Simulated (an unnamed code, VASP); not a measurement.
Ba3PrBr: VASP beside the unnamed code

Contents of INCAR:

```
PREC = Accurate ; ENCUT = 520
EDIFF = 1E-7 ; ISMEAR = 0
SIGMA = 0.1 ; LREAL = F
LASPH = T ; NELM = 60
ALGO = Normal ; ISIF = 2
LWAVE = F ; LCHARG = F
GGA = PE ; NBANDS = 33
```

The input KPOINTS:

```
Automatic mesh
0
Gamma
  4 4 4
```

The input POSCAR:

```
Ba3PrBr
1.0
    5.2150809600      0.0000000000      0.0000000000
    0.0000000000      5.2150809600      0.0000000000
    0.0000000000      0.0000000000      5.2150809600
Ba Pr Br
3 1 1
Direct
    0.5000000000      0.0000000000      0.0000000000
    0.0000000000      0.0000000000      0.5000000000
    0.0000000000      0.5000000000      0.0000000000
    0.0000000000      0.0000000000      0.0000000000
    0.5000000000      0.5000000000      0.5000000000
```

Input for the unnamed code:

```yaml
crystal:
  lattice:
    - [5.21508096, 0.0, 0.0]
    - [0.0, 5.21508096, 0.0]
    - [0.0, 0.0, 5.21508096]
  atoms:
    - { symbol: Ba, position: [0.5, 0.0, 0.0] }
    - { symbol: Ba, position: [0.0, 0.0, 0.5] }
    - { symbol: Ba, position: [0.0, 0.5, 0.0] }
    - { symbol: Pr, position: [0.0, 0.0, 0.0] }
    - { symbol: Br, position: [0.5, 0.5, 0.5] }
basis:
  ecutwfc: 660
kpoints:
  mp_grid: { grid: [4, 4, 4] }
hamiltonian:
  xc: pbe
  pseudopotentials:
    kind: paw
    paw: { Pr: "pseudopotentials/pbe/nc/lanthanide_3plus/Pr.nc.paw" }
scf:
  occupations: { method: gaussian, width: 0.1 }
  lower_state_search: "off"
output:
  forces: true
  stress: true
  eigenvalues: true
```

Change from the starting cell: species swapped into the Li3BrO type (Pm-3m, No. 221).

Alike in both runs: task single point; functional PBE; k mesh 4 × 4 × 4; occupations gaussian, width 0.1 eV; no spin polarisation.

|  | VASP | unnamed code |
| --- | --- | --- |
| version | VASP 6.6.1 | unnamed code |
| potentials or method | VASP PAW PBE potentials, release 64 (Ba_sv, Pr, Br) | scalar-relativistic, plane waves, PAW |
| plane-wave cutoff (eV) | 520 | 660 |
| valence electrons in the cell | 50 | 48 |

VASP gave:

* gap on the k mesh at the Fermi level (eV): none
* pressure (GPa): 22.6

Which values does the unnamed code return?

gap on the k mesh at the Fermi level (eV): none; pressure (GPa): 30.0.

A gap of «none» marks a metal or a gap that the smearing closes. One of these differences is far larger than is usual between the two programs; its cause wasn't traced. The two sets of potentials don't hold the same shells in valence.

Caveats: so large a pressure means that the cell lies far from this level's equilibrium, or that cutoff or potentials fall short (VASP); the run has no spin polarisation; without U or exact exchange the f levels are misplaced, which can close gaps and shift moments and volumes. Spin polarisation is off, so any magnetic state and its effect on volume and gap are missing. The runs have no spin-orbit coupling, so splittings on Ba, Pr are missing.

Time and hardware:

|  | VASP | unnamed code |
| --- | --- | --- |
| wall time | not given | 6.3 s |
| run on | 1 core | 1 thread |
| processor | Intel Xeon 6975P-C (Granite Rapids) | Arm Neoverse V2 |
| launch command | `mpirun -np 1 vasp_std > vasp.out` | `dft run input.yaml --threads 1 --pin off --max-ram 2560MiB --backend cpu --events-out ev --progress --plain --runs-dir out` |

Each time is that of a single run on a shared host, so it is rough. A time includes anything else that the run computed. The unnamed code was a development build.
